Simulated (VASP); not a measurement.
## VASP 6.6.1 run: LaN

INCAR

```
ISIF = 2
LWAVE = .FALSE.
LREAL = .FALSE.
ALGO = Normal
ISMEAR = 0
NBANDS = 15
IBRION = -1
LCHARG = .FALSE.
PREC = Accurate
LASPH = .TRUE.
METAGGA = R2SCAN
NSW = 0
ENCUT = 520
EDIFF = 1E-7
NELM = 89
NELECT = 16.5
SIGMA = 0.01
```

KPOINTS

```
KPOINTS created by Atomic Simulation Environment
0
Gamma
8 8 8
0 0 0
```

POSCAR

```
La N
 1.0000000000000000
    -0.0000000000000000    2.8023844609347810    2.8023844609347810
     2.8023844609347810    0.0000000000000000    2.8023844609347810
     2.8023844609347810    2.8023844609347810    0.0000000000000000
 La  N
   1   1
Cartesian
  0.0000000000000000  0.0000000000000000 -0.0000000000000000
  1.4011922304673903  1.4011922304673903  1.4011922304673903
```

The recommended PBE PAW datasets give the neutral cell 16 valence electrons.

Command

```
mpirun -np 1 vasp_std
```

Problem. How does this run end, and what does it give?

Solution. It converged. Results: pressure 19.8 GPa.

OSZICAR

```
N       E                     dE             d eps       ncg     rms          rms(c)
DAV:   1     0.124691832831E+03    0.12469E+03   -0.63403E+03   886   0.158E+03
DAV:   2    -0.240121087550E+02   -0.14870E+03   -0.13316E+03  1118   0.243E+02
DAV:   3    -0.459380641919E+02   -0.21926E+02   -0.21222E+02  1342   0.122E+02
DAV:   4    -0.467847954851E+02   -0.84673E+00   -0.78580E+00  1450   0.211E+01
DAV:   5    -0.468370147951E+02   -0.52219E-01   -0.52192E-01  1317   0.500E+00    0.101E+01
DAV:   6    -0.375292996339E+02    0.93077E+01   -0.20977E+01  1516   0.285E+01    0.451E+00
DAV:   7    -0.377160473359E+02   -0.18675E+00   -0.10726E+00  1464   0.112E+01    0.266E+00
DAV:   8    -0.377511875800E+02   -0.35140E-01   -0.50345E-01  1676   0.637E+00    0.113E+00
DAV:   9    -0.377250384201E+02    0.26149E-01   -0.16540E-01  1525   0.318E+00    0.338E-01
DAV:  10    -0.377261192597E+02   -0.10808E-02   -0.10365E-02  1494   0.920E-01    0.118E-01
DAV:  11    -0.377260929735E+02    0.26286E-04   -0.27782E-03  1284   0.307E-01    0.624E-02
DAV:  12    -0.377260497281E+02    0.43245E-04   -0.51888E-04  1505   0.189E-01    0.841E-03
DAV:  13    -0.377260558023E+02   -0.60741E-05   -0.34183E-05  1305   0.518E-02    0.403E-03
DAV:  14    -0.377260567389E+02   -0.93661E-06   -0.71690E-06  1623   0.227E-02    0.372E-03
DAV:  15    -0.377260570933E+02   -0.35446E-06   -0.43339E-06  1487   0.185E-02    0.231E-03
DAV:  16    -0.377260567181E+02    0.37525E-06   -0.13578E-06  1391   0.911E-03    0.748E-04
DAV:  17    -0.377260566646E+02    0.53444E-07   -0.38048E-07  1077   0.458E-03
   1 F= -.37726057E+02 E0= -.37725976E+02  d E =-.161445E-03
```

Standard output (part)

```
POSCAR found type information on POSCAR LaN
 POSCAR found :  2 types and       2 ions
 LDA part: xc-table for (None), standard interpolation
 POSCAR, INCAR and KPOINTS ok, starting setup
 WAVECAR not read
 entering main loop
 the old and the new charge density differ
    0.101E+01
```

The cell is charged and sits in a uniform background.

On sound settings r²SCAN gives a gap of 1.53 eV on its mesh and a pressure of -0.2 GPa for the intended cell.

The VASP run behind this (2 atoms in its input) took 1.8 min of wall time on one MPI rank of Intel Xeon Platinum 8488C. The host was shared, so the time is rough.
